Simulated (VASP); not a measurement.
Input set up for HSE06 screened hybrid (exact exchange on a k-mesh reduced by 3x3x1) with D3 dispersion (Becke-Johnson damping), VASP's PBE PAW potentials (set 64) (plane waves; VASP).

VASP ran on this input.

**POSCAR**
```
Bi2Se3, 1 layers
1.0
  4.1311591478   0.0000000000   0.0000000000
 -2.0655795739   3.5776885971   0.0000000000
  0.0000000000   0.0000000000  23.0483059012
Bi Se
2 3
Cart
 -0.0000020656   2.3851269240   9.5952796285
  4.1311591478   0.0000000000  13.4530262727
 -2.0655795739   3.5776885971   8.0177164675
  2.0655816395   1.1925616731  11.5241529506
 -0.0000020656   2.3851269240  15.0305894337
```

INCAR:
```
! general
SYSTEM   = Bi2Se3, 1 layers
PREC     = Normal
ENCUT    = 400   ! plane-wave cut-off (eV)
LREAL    = .FALSE.   ! projection in real space or not
LASPH    = .TRUE.   ! aspherical one-centre terms
ISYM     = 3
SYMPREC  = 1E-4

! electronic loop
EDIFF    = 1E-5   ! SCF stop (eV)
NELM     = 50
NELMIN   = 4
ALGO     = Normal
LMAXMIX  = 4   ! l cut-off of mixed one-centre charges

! smearing
ISMEAR   = 0
SIGMA    = 0.05

! functional
GGA      = PE   ! PBE
IVDW     = 12   ! D3, Becke-Johnson
LHFCALC  = .TRUE.
AEXX     = 0.25
HFSCREEN = 0.2
PRECFOCK = Fast

! ions
ISIF     = 0

! output
LWAVE    = .FALSE.
LCHARG   = .FALSE.
LVHAR    = .TRUE.

! other
NKREDX   = 3
NKREDY   = 3
```

### KPOINTS
```
Automatic mesh
0
Gamma
12 12 1
0 0 0
```

POTCAR, in this order: Bi_d Se (PBE.64 set). Program: vasp_std. Read from the step before: WAVECAR.

The run wrote:

File stdout:
```
 POSCAR found type information on POSCAR BiSe
 POSCAR found :  2 types and       5 ions
 Reading from existing POTCAR
 Reading from existing POTCAR

 -----------------------------------------------------------------------------
|                                                                             |
|     EEEEEEE  RRRRRR   RRRRRR   OOOOOOO  RRRRRR      ###     ###     ###     |
|     E        R     R  R     R  O     O  R     R     ###     ###     ###     |
|     E        R     R  R     R  O     O  R     R     ###     ###     ###     |
|     EEEEE    RRRRRR   RRRRRR   O     O  RRRRRR       #       #       #      |
|     E        R   R    R   R    O     O  R   R                               |
|     E        R    R   R    R   O     O  R    R      ###     ###     ###     |
|     EEEEEEE  R     R  R     R  OOOOOOO  R     R     ###     ###     ###     |
|                                                                             |
|     Unsupported xc functional, please specify VDW_S6, VDW_S8, VDW_A1        |
|     and VDW_A2 in the INCAR file.                                           |
|                                                                             |
|       ---->  I REFUSE TO CONTINUE WITH THIS SICK JOB ... BYE!!! <----       |
|                                                                             |
 -----------------------------------------------------------------------------
```

VASP stops with an error: Unsupported xc functional, please specify VDW_S6, VDW_S8, VDW_A1 and VDW_A2 in the INCAR file. ----> I REFUSE TO CONTINUE WITH THIS SICK JOB ... BYE!!! <----

The run stopped before the first electronic step, so it gives no energy or gap. The input asks for D3 with a hybrid but doesn't set the damping parameters that the message names.

The cell is a sheet with vacuum, built from Bi2Se3 (tetradymite).
